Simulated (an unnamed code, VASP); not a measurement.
# Hf2CF2: VASP beside the unnamed code

Aim: how closely do two programs agree when they are given the same cell, functional and k mesh? The cell is taken from a series of runs on this material, whose earlier steps may have relaxed, scaled, displaced or heated it; both programs get it as it stands.

Calculated with the unnamed code; plane waves, with VASP 6.6.1 beside it; PBEsol.

## 1. The starting structure

The cell holds 5 atoms: 1 C, 2 Hf and 2 F. Cell: a = 3.260 Å, b = 3.260 Å, c = 20.000 Å, α = 90.0°, β = 90.0°, γ = 120.0°. Vacuum lies along c.

## 2. VASP: single point, PBEsol, pair 1

With cell and atoms fixed, the geometry can't cause a difference; cores, projectors, grids and the points listed under the comparison can.

Lines of VASP's logs that name or quote its potential files are left out.

INCAR reads:

```
SYSTEM = Hf2CF2
PREC = Accurate
ENCUT = 520
EDIFF = 1E-06
NELM = 120
ISMEAR = 0
SIGMA = 0.1
LREAL = .FALSE.
ALGO = Normal
GGA = PS
NBANDS = 25
LASPH = .TRUE.
LORBIT = 11
LWAVE = .FALSE.
LCHARG = .FALSE.
ISIF = 2
LDIPOL = .TRUE.
IDIPOL = 3
DIPOL = 0.5 0.5 0.5
LVHAR = .TRUE.
GGA_COMPAT = .FALSE.
NELMDL = -8
KPAR = 2
```

POSCAR reads:

```
Hf2CF2
1.0
    3.2600000000      0.0000000000      0.0000000000
   -1.6300000000      2.8232400000      0.0000000000
    0.0000000000      0.0000000000     20.0000000000
C Hf F
1 2 2
Direct
    0.0000000000      0.0000000000      0.5000000000
    0.3333333333      0.6666666667      0.5600000000
    0.6666666667      0.3333333333      0.4400000000
    0.6666666667      0.3333333333      0.6175000000
    0.3333333333      0.6666666667      0.3825000000
```

KPOINTS reads:

```
Automatic mesh
0
Gamma
6 6 1
0 0 0
```

Potentials, in the order of the species: C, Hf_pv and F (PBE family, release 64).

Run with:

```sh
$ mpirun -np 2 vasp_std
```

Numbers of over 12 decimals in the logs are rounded to 6 here.

The log of the run:

```text
[banner, memory and clock lines left out]
running    2 mpi-ranks, on    1 nodes
 distrk:  each k-point on    1 cores,    2 groups
 distr:  one band on    1 cores,    1 groups

 POSCAR found type information on POSCAR C HfF
 POSCAR found :  3 types and       5 ions
|                                                                             |
|               ----> ADVICE to this user running VASP <----                  |
|                                                                             |
|     You enforced a specific xc type in the INCAR file but a different       |
|     [... a line on the potential file left out ...]
|     I HOPE YOU KNOW WHAT YOU ARE DOING!                                     |
|                                                                             |

 LDA part: xc-table for (Slater+PW92), standard interpolation
 POSCAR, INCAR and KPOINTS ok, starting setup
 FFT: planning ... GRIDC
 FFT: planning ... GRID_SOFT
 FFT: planning ... GRID
 WAVECAR not read
 entering main loop
       N       E                     dE             d eps       ncg     rms          rms(c)
DAV:   1     0.272220559059E+03    0.27222E+03   -0.20603E+04   414   0.130E+03
DAV:   2    -0.283005083135E+02   -0.30052E+03   -0.29690E+03   431   0.322E+02
DAV:   3    -0.522348896263E+02   -0.23934E+02   -0.23806E+02   427   0.874E+01
DAV:   4    -0.526697476312E+02   -0.43486E+00   -0.43366E+00   468   0.132E+01
DAV:   5    -0.526806196896E+02   -0.10872E-01   -0.10865E-01   468   0.192E+00
DAV:   6    -0.526810619236E+02   -0.44223E-03   -0.44209E-03   484   0.376E-01
DAV:   7    -0.526810793729E+02   -0.17449E-04   -0.17446E-04   452   0.686E-02
DAV:   8    -0.526810802911E+02   -0.91819E-06   -0.91838E-06   460   0.154E-02    0.772E+01
DAV:   9    -0.459580579970E+02    0.67230E+01   -0.31787E+01   404   0.268E+01    0.517E+01
DAV:  10    -0.456858480381E+02    0.27221E+00   -0.26995E+00   459   0.996E+00    0.684E+00
DAV:  11    -0.456400687634E+02    0.45779E-01   -0.30753E-01   468   0.280E+00    0.196E+00
DAV:  12    -0.456275573473E+02    0.12511E-01   -0.24505E-02   475   0.915E-01    0.105E+00
DAV:  13    -0.456240919365E+02    0.34654E-02   -0.58916E-03   476   0.491E-01    0.414E-01
DAV:  14    -0.456214553831E+02    0.26366E-02   -0.33468E-03   467   0.286E-01    0.179E-01
[...]
DAV:  19    -0.456233723553E+02   -0.23717E-03   -0.28865E-05   371   0.192E-02    0.260E-02
DAV:  20    -0.456234998435E+02   -0.12749E-03   -0.92531E-06   362   0.129E-02    0.460E-03
DAV:  21    -0.456235618590E+02   -0.62016E-04   -0.43864E-06   372   0.711E-03    0.715E-03
DAV:  22    -0.456236315134E+02   -0.69654E-04   -0.58955E-06   377   0.676E-03    0.101E-02
DAV:  23    -0.456236462995E+02   -0.14786E-04   -0.60735E-07   363   0.291E-03    0.149E-03
DAV:  24    -0.456236554655E+02   -0.91661E-05   -0.16003E-07   313   0.156E-03    0.136E-03
DAV:  25    -0.456236574630E+02   -0.19974E-05   -0.90128E-08   338   0.874E-04    0.313E-04
DAV:  26    -0.456236578023E+02   -0.33933E-06   -0.12993E-08   289   0.438E-04
   1 F= -.45623658E+02 E0= -.45617618E+02  d E =-.120787E-01
```

OUTCAR, selected parts (step 2):

```text
ion  position               nearest neighbor table
   1  0.000  0.000  0.500-   2 2.23   3 2.23   3 2.23   2 2.23   3 2.23   2 2.23
   2  0.333  0.667  0.560-   4 2.21   4 2.21   4 2.21   1 2.23   1 2.23   1 2.23   3 3.05   3 3.05
                             3 3.05
   3  0.667  0.333  0.440-   5 2.21   5 2.21   5 2.21   1 2.23   1 2.23   1 2.23   2 3.05   2 3.05
                             2 3.05
   4  0.667  0.333  0.617-   2 2.21   2 2.21   2 2.21
   5  0.333  0.667  0.383-   3 2.21   3 2.21   3 2.21

  LATTYP: Found a hexagonal cell.
 ALAT       =     3.2600000000
 C/A-ratio  =     6.1349693252

 Subroutine GETGRP returns: Found 12 space group operations
 (whereof 12 operations were pure point group operations)

The static configuration has the point symmetry D_3d.

 Found      7 irreducible k-points:

   k-points           NKPTS =      7   k-points in BZ     NKDIM =      7   number of bands    NBANDS=     25

   dimension x,y,z NGX =    24 NGY =   24 NGZ =  150
   dimension x,y,z NGXF=    48 NGYF=   48 NGZF=  300

   ENCUT  =  520.0 eV  38.22 Ry    6.18 a.u.   6.06  6.06 37.19*2*pi/ulx,y,z

   NELECT =      38.0000    total number of electrons

 k-points in reciprocal lattice and weights: Automatic mesh
   0.00000000  0.00000000  0.00000000       0.028
   0.16666667  0.00000000  0.00000000       0.167
   0.33333333  0.00000000  0.00000000       0.167
   0.50000000  0.00000000  0.00000000       0.083
   0.16666667  0.16666667  0.00000000       0.167
   0.33333333  0.16666667  0.00000000       0.333
   0.33333333  0.33333333  0.00000000       0.056

 dipolmoment           0.000000      0.000000     -0.000000 electrons x Angstroem

 average (electrostatic) potential at core
       1 -54.0364       2 -42.0581       3 -42.0581       4 -82.3742       5 -82.3742

 E-fermi :   0.4455

 k-point     1 :       0.0000    0.0000    0.0000
  band No.  band energies     occupation
    ...
     14      -7.9900      2.00000
     15      -7.6167      2.00000
     16      -4.2468      2.00000
     17      -2.6154      2.00000
     18      -2.6153      2.00000
     19       0.7845      0.00000
     20       0.7845      0.00000
     21       1.2366      0.00000
     22       1.4574      0.00000
     23       1.6757      0.00000
    ...

 k-point     2 :       0.1667    0.0000    0.0000
  band No.  band energies     occupation
    ...
     15      -7.4576      2.00000
     16      -3.9280      2.00000
     17      -3.4710      2.00000
     18      -2.7429      2.00000
     19      -0.0487      2.00000
     20       1.4676      0.00000
     21       1.4842      0.00000
     22       1.9424      0.00000
     23       2.0408      0.00000
     24       3.4532      0.00000
    ...

 k-point     3 :       0.3333    0.0000    0.0000
  band No.  band energies     occupation
    ...
     15      -7.8000      2.00000
     16      -4.2814      2.00000
     17      -3.4005      2.00000
     18      -2.7926      2.00000
     19      -1.1524      2.00000
     20       2.2770      0.00000
     21       2.8187      0.00000
     22       3.0715      0.00000
     23       3.2975      0.00000
     24       3.9353      0.00000
    ...

  Total        0.5376915      0.5376905      3.4628203     -0.0000000     -0.0000000      0.0000000
  in kB        4.6800274      4.6800181     30.1401317     -0.0000000     -0.0000000      0.0000000
  external PRESSURE =      13.1667257 kB  Pullay stress =       0.0000000 kB

  energy-cutoff  :      520.00
  volume of cell :      184.08
      direct lattice vectors                 reciprocal lattice vectors
     3.260000000  0.000000000  0.000000000     0.306748466  0.177101486  0.000000000
    -1.630000000  2.823240000  0.000000000     0.000000000  0.354202972  0.000000000
     0.000000000  0.000000000 20.000000000     0.000000000  0.000000000  0.050000000

 POSITION                                       TOTAL-FORCE (eV/Angst)
 -----------------------------------------------------------------------------------
      0.00000      0.00000     10.00000         0.000000      0.000000      0.000000
     -0.00000      1.88216     11.20000         0.000000      0.000000     -1.971598
      1.63000      0.94108      8.80000        -0.000000     -0.000000      1.971598
      1.63000      0.94108     12.35000        -0.000000     -0.000000      1.765880
     -0.00000      1.88216      7.65000         0.000000      0.000000     -1.765880
 -----------------------------------------------------------------------------------
    total drift:                                0.000000     -0.000000      0.000000

  FREE ENERGIE OF THE ION-ELECTRON SYSTEM (eV)
  ---------------------------------------------------
  free  energy   TOTEN  =       -45.6236578023 eV

  energy  without entropy=      -45.6115791210  energy(sigma->0) =      -45.61761846

 vacuum level on the upper side and lower side of the slab         3.013         3.013

 total charge
# of ion       s       p       d       tot
------------------------------------------
    1        0.860   1.586   0.000   2.446
    2        0.302   6.525   1.810   8.636
    3        0.302   6.525   1.810   8.636
    4        1.734   4.375   0.000   6.110
    5        1.734   4.375   0.000   6.110
--------------------------------------------------
tot          4.932  23.387   3.619  31.937

[... 3 further parts left out ...]
```

The run ends at a pressure of 1.32 GPa, with forces up to 2.0 eV/Å.

## 3. The unnamed code: single point, PBEsol, pair 1

The unnamed code runs on its default PAW (the set named soft_2) files.

The same cell, functional, mesh and smearing now go to the unnamed code, which takes its cutoff from its data sets.

input.yaml reads:

```yaml
crystal:
  lattice:
    - [3.26, 0.0, 0.0]
    - [-1.63, 2.82324, 0.0]
    - [0.0, 0.0, 20.0]
  atoms:
    - { symbol: C, position: [0.0, 0.0, 0.5] }
    - { symbol: Hf, position: [0.333333, 0.666667, 0.56] }
    - { symbol: Hf, position: [0.666667, 0.333333, 0.44] }
    - { symbol: F, position: [0.666667, 0.333333, 0.6175] }
    - { symbol: F, position: [0.333333, 0.666667, 0.3825] }
  periodic: [true, true, false]
kpoints:
  mp_grid: { grid: [6, 6, 1] }
hamiltonian:
  xc: pbesol
scf:
  occupations: { method: gaussian, width: 0.1 }
output:
  forces: true
  stress: true
  eigenvalues: true
```

Run with:

```sh
$ dft run input.yaml --threads 8 --pin off --max-ram 14336MiB --backend cpu --events-out ev --progress --plain --runs-dir out
```

The log of the run:

```text
Warning: crystal.periodic: the lattice vector that does not repeat stood 0.000° off the slab's normal, 20.000 Å along it as the deck builds it. The run solves the slab on a vector along the normal, 33.200 Å long, with every atom where it was (on the deck's vector they left 15.30 Å outside them, and the widest stretch free of ions among them is 1.20 Å). A fractional position that the run reports is one of the run's ce [...]
Warning: the atoms were moved onto the symmetric positions of the space group found under crystal.symmetry.tolerance 1.0e-5 (fractional; no operation is sought that the atoms, as they stand in a round, miss by more than twice it, and no atom is moved by as much as it), and the run uses the moved positions. Before a round's move an operation carried an atom to 3.26e-6 Å from where it should land, the largest such dist [...]
crystal.periodic: the lattice vector that does not repeat stood 0.000° off the slab's normal, 20.000 Å along it as the deck builds it. The run solves the slab on a vector along the normal, 33.200 Å long, with every atom where it was (on the deck's vector they left 15.30 Å outside them, and the widest stretch free of ions among them is 1.20 Å). A fractional position that the run reports is one of the run's cell, which [...]
Engine: dft, aarch64-unknown-linux-gnu
Pseudopotentials: kind: paw
Pseudopotential: C, paw, valence charge 4, recommended cutoff 420 eV (normal), C.paw
Pseudopotential: Hf, paw, valence charge 26, recommended cutoff 420 eV (normal), Hf.paw
Pseudopotential: F, paw, valence charge 7, recommended cutoff 420 eV (normal), F.paw
Functional definition: PBEsol
  exchange = pbesol_x
  correlation = pbesol_c
Crystal: 5 atoms, lattice volume = 305.565 Å³
Basis set: ecut = 420 eV, 6087 PW (Γ), exchange–correlation on 48×48×450 points (8 copies of the dense FFT grid, shifted against one another)
Bands: 42, of which v1, the nominal top of the filled ones, is band 35 counted from 1 (34 counted from 0)
Symmetry: 12 space group operations
Space group: P-3m1 (ITA 164), of the structure as read, at distance tolerance 6.7e-5 Å
k-points: 7 of 36
Non-local potential: C, projectors of the file, l = 0: 2, l = 1: 2, l = 2: 1
Non-local potential: Hf, projectors of the file, l = 0: 3, l = 1: 2, l = 2: 2, l = 3: 3
Non-local potential: F, projectors of the file, l = 0: 2, l = 1: 2, l = 2: 1
PAW form: soft (Blöchl's): semilocal exchange-correlation on the pseudo side does not see the compensation charge
PAW frozen core: C, regenerated for the run's functional, and the local potential with it (the file was generated under x = pbe(κ = 0.804, μ = 0.219515), c = pbe(β = 0.066725))
PAW frozen core: Hf, regenerated for the run's functional, and the local potential with it (the file was generated under x = pbe(κ = 0.804, μ = 0.219515), c = pbe(β = 0.066725))
PAW frozen core: F, regenerated for the run's functional, and the local potential with it (the file was generated under x = pbe(κ = 0.804, μ = 0.219515), c = pbe(β = 0.066725))
PAW one-centre angular grid: C, 110 points (default); XC on 64 Gauss nodes
PAW one-centre angular grid: Hf, 590 points (default); XC on 64 Gauss nodes
PAW one-centre angular grid: F, 110 points (default); XC on 64 Gauss nodes
Initial density: superposition of atomic densities (neutral atoms: chi_scale 0, normalization atom), corrected by the library's trained network
Initial wavefunctions: pseudopotential atomic-orbital guess
Functional: x = pbesol(κ = 0.804, μ = 0.123457), c = pbesol(β = 0.046)
SCF iter   1: F=—  HF=-33048.829315 eV  |F-HF|=—  |Δ(HF+E_count)|=         —  Δρ=3.86e-3  dr2=5.36e-2  ethr=1.77e-3  ⟨swp⟩=10.6  Hψ=1654  notcnv=0
preconditioner: auto → LDOS  [insulator: Δε(μ)=0.312 eV  Ē_g=17.895 eV  σ=0.100 eV  W_gap=0.57  n_scr=22 (ndim 8)  ℏωp=17.3 eV  f_vac=0.787  D(μ)=2.48/eV (n_scr^D=12)  ε∞_Penn≈1.9  β→1.0]
SCF iter   2: F=—  HF=-33048.824753 eV  |F-HF|=—  |Δ(HF+E_count)|=   4.56e-3  Δρ=1.26e-3  dr2=4.19e-3  ethr=7.65e-5  ⟨swp⟩=3.3  Hψ=738  notcnv=0  defer=13
SCF iter   3: F=—  HF=-33048.824400 eV  |F-HF|=—  |Δ(HF+E_count)|=   3.53e-4  Δρ=6.32e-4  dr2=1.26e-3  ethr=5.99e-6  ⟨swp⟩=3.0  Hψ=702  notcnv=0  defer=13
SCF iter   4: F=—  HF=-33048.824068 eV  |F-HF|=—  |Δ(HF+E_count)|=   3.32e-4  Δρ=2.69e-4  dr2=1.69e-4  ethr=1.80e-6  ⟨swp⟩=2.9  Hψ=569  notcnv=0  defer=13
SCF iter   5: F=—  HF=-33048.824046 eV  |F-HF|=—  |Δ(HF+E_count)|=   2.29e-5  Δρ=7.51e-5  dr2=2.50e-5  ethr=2.41e-7  ⟨swp⟩=3.7  Hψ=777  notcnv=0  defer=13
SCF iter   6: F=—  HF=-33048.823865 eV  |F-HF|=—  |Δ(HF+E_count)|=   1.80e-4  Δρ=2.04e-5  dr2=2.01e-6  ethr=3.57e-8  ⟨swp⟩=3.0  Hψ=644  notcnv=0  defer=13
SCF iter   7: F=-33048.823866 eV  HF=-33048.823866 eV  |F-HF|=4.04e-7  |Δ(HF+E_count)|=   4.50e-7  Δρ=6.74e-6  dr2=8.71e-8  ethr=1.43e-10  ⟨swp⟩=18.0  Hψ=2796  notcnv=0
SCF 1 converged in 7 iterations: F = -33048.823866 eV  dr2 = 8.71e-8
  greatest PAW one-centre occupation: 0.998 electrons in one spin orbital (limit 2), on the Hf atom at site 2 (counted from 0), in its partial waves of l = 3
SCF converged after 7 iterations
Free energy (F): -33048.823866 eV
Harris-Foulkes:  -33048.823866 eV  (|F-HF|=4.04e-7)
Internal energy: -33048.811677 eV  (E = F + TS)
E sigma→0 (E₀):  -33048.817772 eV
Entropy (-TS):   -0.012189 eV (-2.438 meV/atom)
Fermi energy:    -2.553134 eV
--- Per-component energies (eV) ---
  E_band       = -1407.246309
  E_kinetic    = 1357.161147
  E_local      = -325938.705775  (includes V_loc(G=0)·N_el)
  E_nonlocal   = -2301.422343
  E_hartree    = 161785.924945
  E_xc         = -803.179391
  E_vxc        = -798.109929  (∫ρ·V_xc dr)
  E_paw        = -14097.087440  (= ΣΔE_a)
  E_vpaw       = 2701.990793  (= ΣTr[D̂ρ^β])
  E_aug_tail   = 0.004080  (compensation charges beyond the density's cutoff)
  E_ewald      = 146945.884931
  E_core_change = 2.608169  (= ΣΔE_core)
  E_smearing   = -0.012189  (= −TS)
  E_closure    = 0.000000  (closes the sum)
  Σ components = -33048.823866   (vs F -33048.823866, Δ=0.00e0)
--- Forces (eV/Å), atoms counted from 1 ---
  atom   1  C     -0.00000000     0.00000000     0.00000000
  atom   2  Hf     0.00000000     0.00000000    -2.01828568
  atom   3  Hf     0.00000000    -0.00000000     2.01828568
  atom   4  F     -0.00000000    -0.00000000     1.92525864
  atom   5  F      0.00000000     0.00000000    -1.92525864
  max |Σ_I F_I| component: 2.22e-16 eV/Å
--- 2D stress c σ (N/m, compression-positive) ---
        2.285235      -0.000000       0.000000
        0.000000       2.285235       0.000000
        0.000000       0.000000       0.000000
  P = ½ c Tr σ = 2.2852 N/m
--- Band table (eV; the first three rows and the last of 7) ---
  k-point 0: bands = [... 31 lower, -7.1874, -5.5874, -5.5874, -2.2318, -2.2318, -1.7696 (-1.7695°), -1.5484 (-1.5484°), -1.3277 (-1.3277°), ... 3 higher]
  k-point 1: bands = [... 31 lower, -6.8874, -6.4582, -5.7272, -3.0533, -1.5434, -1.5108, -1.0645 (-1.0645°), -0.9682 (-0.9682°), ... 3 higher]
  k-point 2: bands = [... 31 lower, -7.2790, -6.3995, -5.7891, -4.1587, -0.7164, -0.1889, 0.0591, 0.2947 (0.2947°), ... 3 higher]
  k-point 6: bands = [... 31 lower, -7.1520, -7.1520, -6.2217, -2.0025, -1.0172, -1.0172, 0.5806, 1.1555, ... 3 higher]
  ° read free of the cell's end (the report's vacuum.weakly_bound_levels)
  °? not known for the slab's own: over its row's bound_up_to_ev there, or no deeper under its free states than its continued_xc_part_ev in size
```

Run time: 1.4 s. Hardware: 8 threads of Arm Neoverse V2, shared host; peak memory 0.77 GiB.

## 4. Comparison

Known differences besides the potentials themselves: the unnamed code cuts the interaction across the vacuum, VASP repeats the sheet with a dipole correction (LDIPOL); the data sets hold 70 valence electrons in the unnamed code (on its default PAW (the set named soft_2) files) and 38 in VASP; the cutoff is 420 eV in the unnamed code and 520 eV in VASP; the unnamed code makes its cores anew for this functional, VASP keeps those of its PBE data sets. Total energies have different zeros and are not compared.

Forces (eV/Å; atoms numbered as in POSCAR):

```csv
atom,"unnamed code x, y, z","VASP x, y, z"
C1,"0.000, 0.000, 0.000","0.000, 0.000, 0.000"
Hf2,"0.000, 0.000, -2.018","0.000, 0.000, -1.972"
Hf3,"0.000, 0.000, 2.018","0.000, 0.000, 1.972"
F4,"0.000, 0.000, 1.925","0.000, 0.000, 1.766"
F5,"0.000, 0.000, -1.925","0.000, 0.000, -1.766"
```

The forces differ by 61 meV/Å r.m.s., which is 6.3 % of the r.m.s. force of 0.966 eV/Å (both taken over all components). Where the cell holds vacuum, a pressure given here is an average over it and none of the material.

## 5. Other set-ups

Further runs change the set-up of one program: the unnamed code's method, potentials or start, or VASP's data sets, cutoff or form of LDA. The table gives that difference for each run.

| run | r.m.s. force difference (meV/Å) |
| --- | --- |
| as above | 61 |
| VASP with the data sets C, Hf_sv and F | 41 |

(Continued in part 2 of 2.)

[Lines on the potential files, build, host, timing and source positions are cut from VASP's logs without a mark.]

[Logs are printed without paths, hosts, clocks, repeated set-up lines and the standing remarks that a program may print on its own settings, such as how far it seeks lower states.]

[Hosts, paths, dates, database ids (printed as entryN), source tags and the programs' standing remarks are cut or masked in the printed files.]

[VASP runs that did not converge can be left out without a line of their own.]
